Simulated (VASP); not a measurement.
YSb (distorted zincblende): a PBE single-point calculation in VASP

INCAR

```
NELM = 120
LWAVE = .FALSE.
LCHARG = .FALSE.
SIGMA = 0.02
ISIF = 2
GGA = PE
ENCUT = 520
NSW = 0
ISMEAR = -1
PREC = Accurate
LASPH = .TRUE.
NBANDS = 15
EDIFF = 1E-7
LREAL = .FALSE.
IBRION = -1
```

KPOINTS

```
KPOINTS created by Atomic Simulation Environment
0
Gamma
6 6 6
0 0 0
```

POSCAR

```
Y  Sb
 1.0000000000000000
    -0.0588000000000000    3.5066000000000002    3.4956999999999998
     3.4607999999999999   -0.0956000000000000    3.5325000000000002
     3.3597999999999999    3.4422999999999999    0.0055000000000000
 Y   Sb
   1   1
Cartesian
  3.3617672800000000  6.8836547599999998  3.5281821699999996
  1.5958207199999999  1.6848300400000000  1.6919656000000001
```

VASP ran with the recommended PBE PAW datasets (16 valence electrons in the cell).

Command

```
mpirun -np 1 vasp_std
```

OSZICAR

```
N       E                     dE             d eps       ncg     rms          rms(c)
DAV:   1     0.529879196997E+02    0.52988E+02   -0.67670E+03  3360   0.912E+02
DAV:   2    -0.894364991213E+01   -0.61932E+02   -0.57320E+02  4326   0.181E+02
DAV:   3    -0.127183924685E+02   -0.37747E+01   -0.37230E+01  5479   0.336E+01
DAV:   4    -0.128651899734E+02   -0.14680E+00   -0.14667E+00  4235   0.653E+00
DAV:   5    -0.128683058375E+02   -0.31159E-02   -0.31157E-02  5169   0.892E-01    0.220E+01
DAV:   6    -0.117648200371E+02    0.11035E+01   -0.15780E+00  3899   0.614E+00    0.165E+01
DAV:   7    -0.117267436458E+02    0.38076E-01   -0.95574E-01  4617   0.480E+00    0.464E+00
DAV:   8    -0.117072284235E+02    0.19515E-01   -0.28804E-01  3794   0.298E+00    0.794E-01
DAV:   9    -0.117003762953E+02    0.68521E-02   -0.19742E-02  3689   0.896E-01    0.240E-01
DAV:  10    -0.117003874930E+02   -0.11198E-04   -0.40350E-03  4611   0.345E-01    0.241E-01
DAV:  11    -0.117005043797E+02   -0.11689E-03   -0.45009E-04  3978   0.165E-01    0.121E-01
DAV:  12    -0.117004933464E+02    0.11033E-04   -0.32742E-05  4927   0.348E-02    0.281E-02
DAV:  13    -0.117005006046E+02   -0.72582E-05   -0.42265E-05  4797   0.352E-02    0.145E-02
DAV:  14    -0.117005003282E+02    0.27639E-06   -0.44222E-06  4499   0.123E-02    0.968E-03
DAV:  15    -0.117004997995E+02    0.52873E-06   -0.15483E-06  4852   0.774E-03    0.400E-03
DAV:  16    -0.117004998127E+02   -0.13187E-07   -0.14686E-07  4119   0.271E-03
   1 F= -.11700500E+02 E0= -.11700500E+02  d E =-.682993E-13
```

From OUTCAR

```
k-points           NKPTS =    112   k-points in BZ     NKDIM =    112   number of bands    NBANDS=     15

   NELECT =      16.0000    total number of electrons

   dimension x,y,z NGX =    40 NGY =   40 NGZ =   36
   dimension x,y,z NGXF=    80 NGYF=   80 NGZF=   72

  energy-cutoff  :      520.00
  volume of cell :       85.03
      direct lattice vectors                 reciprocal lattice vectors
    -0.058800000  3.506600000  3.495700000    -0.143007223  0.139349955  0.143875797
     3.460800000 -0.095600000  3.532500000     0.141284511 -0.138123586  0.140930771
     3.359800000  3.442300000  0.005500000     0.149602279  0.144714532 -0.142649359

 k-points in reciprocal lattice and weights: KPOINTS created by Atomic Simulation Env
   0.00000000  0.00000000  0.00000000       0.005
   0.16666667 -0.00000000  0.00000000       0.009
   0.33333333 -0.00000000  0.00000000       0.009
   0.50000000  0.00000000 -0.00000000       0.005
   0.00000000  0.16666667  0.00000000       0.009
   0.16666667  0.16666667  0.00000000       0.009
   0.33333333  0.16666667  0.00000000       0.009
   0.50000000  0.16666667 -0.00000000       0.009
   ...

 E-fermi :   2.1387

 k-point     1 :       0.0000    0.0000    0.0000
  band No.  band energies     occupation
      1     -40.8585      2.00000
      2     -20.8452      2.00000
      3     -20.8115      2.00000
      4     -20.8019      2.00000
      5      -6.3004      2.00000
      6       0.9606      2.00000
      7       1.0694      2.00000
      8       1.1710      2.00000
      9       4.2493      0.00000
     10       4.2773      0.00000
     11       4.3784      0.00000
     12       7.0482      0.00000
     13       7.8408      0.00000
     14       8.0204      0.00000
     15       8.5012      0.00000

 k-point     2 :       0.1667   -0.0000    0.0000
  band No.  band energies     occupation
      1     -40.8583      2.00000
      2     -20.8464      2.00000
      3     -20.8162      2.00000
      4     -20.8060      2.00000
      5      -6.1755      2.00000
      6       0.5904      2.00000
      7       1.1568      2.00000
      8       1.2048      2.00000
      9       4.1605      0.00000
     10       4.2461      0.00000
     11       5.0335      0.00000
     12       6.4847      0.00000
     13       7.1987      0.00000
     14       7.5791      0.00000
     15       8.2178      0.00000

 k-point     3 :       0.3333   -0.0000    0.0000
  band No.  band energies     occupation
      1     -40.8578      2.00000
      2     -20.8497      2.00000
      3     -20.8283      2.00000
      4     -20.8105      2.00000
      5      -5.9081      2.00000
      6       0.0635      2.00000
      7       1.2456      2.00000
      8       1.3594      2.00000
      9       4.2370      0.00000
     10       4.2954      0.00000
     11       4.8760      0.00000
     12       6.0027      0.00000
     13       6.4935      0.00000
     14       6.5575      0.00000
     15       8.6021      0.00000

 k-point     4 :       0.5000    0.0000   -0.0000
  band No.  band energies     occupation
      1     -40.8575      2.00000
      2     -20.8522      2.00000
      3     -20.8340      2.00000
      4     -20.8122      2.00000
      5      -5.7643      2.00000
      6      -0.1347      2.00000
      7       1.2495      2.00000
      8       1.4540      2.00000
      9       4.2273      0.00000
     10       4.4516      0.00000
     11       4.6091      0.00000
     12       5.7795      0.00000
     13       5.8750      0.00000
     14       6.2209      0.00000
     15       9.7263      0.00000

 k-point     5 :       0.0000    0.1667    0.0000
  band No.  band energies     occupation
      1     -40.8584      2.00000
      2     -20.8508      2.00000
      3     -20.8122      2.00000
      4     -20.8028      2.00000
      5      -6.1967      2.00000
      6       0.7322      2.00000
      7       1.0027      2.00000
      8       1.1138      2.00000
      9       4.2099      0.00000
     10       4.3277      0.00000
     11       5.0670      0.00000
     12       6.3510      0.00000
     13       7.5307      0.00000
     14       7.6931      0.00000
     15       8.1181      0.00000

 k-point     6 :       0.1667    0.1667    0.0000
  band No.  band energies     occupation
      1     -40.8582      2.00000
      2     -20.8485      2.00000
      3     -20.8165      2.00000
      4     -20.8066      2.00000
      5      -6.1364      2.00000
      6       0.5429      2.00000
      7       1.1392      2.00000
      8       1.2049      2.00000
      9       3.8475      0.00000
     10       4.4452      0.00000
     11       5.3138      0.00000
     12       6.5920      0.00000
     13       6.9323      0.00000
     14       7.1858      0.00000
     15       8.0410      0.00000

 k-point     7 :       0.3333    0.1667    0.0000
  band No.  band energies     occupation
      1     -40.8577      2.00000
      2     -20.8488      2.00000
      3     -20.8290      2.00000
      4     -20.8115      2.00000
      5      -5.9049      2.00000
      6       0.1318      2.00000
      7       1.2441      2.00000
      8       1.3669      2.00000
      9       3.6802      0.00000
     10       4.4896      0.00000
     11       5.0152      0.00000
     12       6.1707      0.00000
     13       6.2549      0.00000
     14       7.0462      0.00000
     15       8.3964      0.00000

 k-point     8 :       0.5000    0.1667   -0.0000
  band No.  band energies     occupation
      1     -40.8574      2.00000
      2     -20.8526      2.00000
      3     -20.8355      2.00000
      4     -20.8132      2.00000
      5      -5.7244      2.00000
      6      -0.0180      2.00000
      7       1.0630      2.00000
      8       1.4801      2.00000
      9       3.8516      0.00000
     10       4.3296      0.00000
     11       4.5613      0.00000
     12       5.7681      0.00000
     13       6.0052      0.00000
     14       6.9018      0.00000
     15       9.1631      0.00000

 k-point     9 :      -0.3333    0.1667    0.0000
  band No.  band energies     occupation
      1     -40.8576      2.00000
      2     -20.8553      2.00000
      3     -20.8290      2.00000
      4     -20.8113      2.00000
      5      -5.7934      2.00000
      6       0.0881      2.00000
      7       0.9294      2.00000
      8       1.4179      2.00000
      9       4.1294      0.00000
     10       4.2496      0.00000
     11       4.7199      0.00000
     12       5.7140      0.00000
     13       6.4488      0.00000
     14       6.8803      0.00000
     15       8.6837      0.00000

 k-point    10 :      -0.1667    0.1667    0.0000
  band No.  band energies     occupation
      1     -40.8580      2.00000
      2     -20.8540      2.00000
      3     -20.8170      2.00000
      4     -20.8069      2.00000
      5      -6.0334      2.00000
      6       0.3736      2.00000
      7       0.9871      2.00000
      8       1.2325      2.00000
      9       4.0722      0.00000
     10       4.4341      0.00000
     11       5.5527      0.00000
     12       5.8229      0.00000
     13       6.5955      0.00000
     14       7.4686      0.00000
     15       8.1266      0.00000

 k-point    11 :       0.0000    0.3333    0.0000
  band No.  band energies     occupation
      1     -40.8580      2.00000
      2     -20.8620      2.00000
      3     -20.8136      2.00000
      4     -20.8046      2.00000
      5      -5.9768      2.00000
      6       0.1593      2.00000
      7       1.0688      2.00000
      8       1.1686      2.00000
      9       4.2973      0.00000
     10       4.4287      0.00000
     11       5.1269      0.00000
     12       6.0195      0.00000
     13       6.6907      0.00000
     14       6.9727      0.00000
     15       8.2852      0.00000

 k-point    12 :       0.1667    0.3333    0.0000
  band No.  band energies     occupation
      1     -40.8579      2.00000
      2     -20.8583      2.00000
      3     -20.8174      2.00000
      4     -20.8081      2.00000
      5      -5.9504      2.00000
      6       0.2064      2.00000
      7       1.0811      2.00000
      8       1.2397      2.00000
      9       3.7822      0.00000
     10       4.5944      0.00000
     11       5.3187      0.00000
     12       6.2291      0.00000
     13       6.4574      0.00000
     14       6.7799      0.00000
     15       8.2257      0.00000

 k-point    13 :       0.3333    0.3333    0.0000
  band No.  band energies     occupation
      1     -40.8575      2.00000
      2     -20.8557      2.00000
      3     -20.8283      2.00000
      4     -20.8133      2.00000
      5      -5.7842      2.00000
      6      -0.0523      2.00000
      7       1.3577      2.00000
      8       1.4579      2.00000
      9       3.2445      0.00000
     10       4.7040      0.00000
     11       5.0523      0.00000
     12       5.4812      0.00000
     13       5.7882      0.00000
     14       7.2299      0.00000
     15       8.6736      0.00000

 ...

  Total        0.0409839      0.2429107      0.1678191      1.2775013      1.2311087     -0.1035623
  in kB        0.7722050      4.5768388      3.1619880     24.0702292     23.1961162     -1.9512840
  external PRESSURE =       2.8370106 kB  Pullay stress =       0.0000000 kB

 POSITION                                       TOTAL-FORCE (eV/Angst)
 -----------------------------------------------------------------------------------
      3.36177      6.88365      3.52818        -0.709569     -0.045087     -0.725313
      1.59582      1.68483      1.69197         0.709569      0.045087      0.725313
 -----------------------------------------------------------------------------------
    total drift:                               -0.000126      0.000237     -0.000247

  FREE ENERGIE OF THE ION-ELECTRON SYSTEM (eV)
  ---------------------------------------------------
  free  energy   TOTEN  =       -11.7004998127 eV

  energy  without entropy=      -11.7004998127  energy(sigma->0) =      -11.70049981
```

```yaml
gap_between_bands_v_and_c_on_the_k_mesh: 1.43 eV
least_direct_gap_on_the_k_mesh: 1.43 eV
pressure: 0.3 GPa
largest_force: 1.02 eV/Å
```

Band v is the last that the valence electrons fill when counted band by band, and c is the next.

The run took about 2.9 min on one core of a shared host (Intel Xeon Platinum 8488C) and held 0.34 GiB at most.
